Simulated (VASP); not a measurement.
A cell of HfC (rock salt) near equilibrium:

```xyz
2
Lattice="0.0000 2.3236 2.3236 2.3236 0.0000 2.3236 2.3236 2.3236 0.0000" Properties=species:S:1:pos:R:3 pbc="T T T"
Hf     0.0000     0.0000     0.0000
C      2.3236     2.3236     2.3236
```

Computed with PBE GGA, VASP's PBE PAW potentials (set 64) (plane waves; VASP 6.6.1).

```json
[
 {"run": "as it is", "ΔE (meV/atom)": "0.0", "σxx": "-0.08", "σyy": "-0.08", "σzz": "-0.08", "largest shear component, with its sign (GPa)": "0.00", "largest force (eV/Å)": "0.000"},
 {"run": "after one change", "ΔE (meV/atom)": "42.0", "σxx": "-0.39", "σyy": "6.60", "σzz": "-0.39", "largest shear component, with its sign (GPa)": "0.00", "largest force (eV/Å)": "1.153"}
]
```
Stress is in GPa, positive when the cell is compressed.

Name the change that produced these shifts.
A. uniaxial strain of -1.5 % along y
B. atom 1 (Hf) moved by -0.150 Å along y
C. atom 1 (Hf) moved by -0.100 Å along y
D. atom 1 (Hf) moved by 0.200 Å along z

B, atom 1 (Hf) moved by -0.150 Å along y

The compound is HfC in the rock salt structure.
